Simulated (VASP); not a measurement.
SnTe (rock salt) is relaxed at rising pressure, each step from the one before. Symmetry mostly holds the structure type, and other phases were not tried. The mesh follows the cell, and a change of mesh leaves a small step in the series.

Here is the system:

SnTe has the cubic space group Fm-3m (No. 225), the rock salt structure, Pearson symbol cF8. Lattice parameters: a = b = c = 6.285 Å, α = β = γ = 90.00°. Sn on 4a sees 6 Te at 3.143 Å (octahedral). Te on 4b is coordinated by 6 Sn at 3.143 Å (octahedral). (Neighbours: up to the widest gap in distance over summed covalent radii, below 1.35, at either atom; cation-cation and far metal-metal contacts left out.)
(The calculation used a cell of 2 atoms; values per cell refer to that cell.)

Computed with PBEsol GGA, VASP's PBE PAW potentials (set 64) (plane waves; VASP 6.6.1). Settings: 500 eV cut-off, 7×7×7 Γ-centred mesh, Gaussian smearing of 0.050 eV (from 20 GPa on, first-order Methfessel-Paxton smearing of 0.1 eV), potentials Sn_d Te.

Unless said otherwise, spin-orbit coupling is left out, though it shifts the bands of the heavy elements here.

```tsv
P (GPa)	V (Å³/atom)	H − H(0) (eV/atom)	space group	k-mesh
0	31.03	0.000	Fm-3m	7×7×7
5	?	?	Fm-3m	8×8×8
10	?	?	Fm-3m	8×8×8
20	24.26	3.378	Fm-3m	11×11×11
30	22.61	4.841	Fm-3m	11×11×11
45	20.87	6.873	Fm-3m	11×11×11
```

Q: What belongs in the gaps?

A: 
- 5, V (Å³/atom): 28.46
- 5, H − H(0) (eV/atom): 0.931
- 10, V (Å³/atom): 26.74
- 10, H − H(0) (eV/atom): 1.793

Pressures at which the relaxation failed are left out.

The compound is SnTe in the rock salt structure, which distorts at low temperature.
